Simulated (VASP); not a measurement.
Consider the following.

```yaml
crystal:
  lattice:
    - [0.00000, 2.84070, 2.84070]
    - [2.84070, 0.00000, 2.84070]
    - [2.84070, 2.84070, 0.00000]
  atoms:
    - { symbol: Y, position: [0.00000, 0.00000, 0.00000] }
    - { symbol: P, position: [0.50000, 0.50000, 0.50000] }
```

Method: PBE GGA, VASP's PBE PAW potentials (set 64) (plane waves; VASP). Run with 520 eV cut-off, 10×10×10 Γ-centred mesh, first-order Methfessel-Paxton smearing of 0.10 eV, potentials Y_sv P.

Estimate the energy per atom (σ→0), band gap (on the k-mesh) with the smallest direct gap where there is one.

| Quantity | Value |
|---|---|
| band gap (on the k-mesh) | none (metal, semimetal or under 0.01 eV) |
| energy per atom (σ→0) | -7.565 eV/atom |

Only differences to runs with the same potentials and settings are physical.

The structure comes from a computed database's YP entry (Fm-3m); how it stands against other phases isn't given here. The cell was not relaxed at this level. The run is one of a series of settings (ENCUT = 520 against the base run), some of them coarse on purpose.
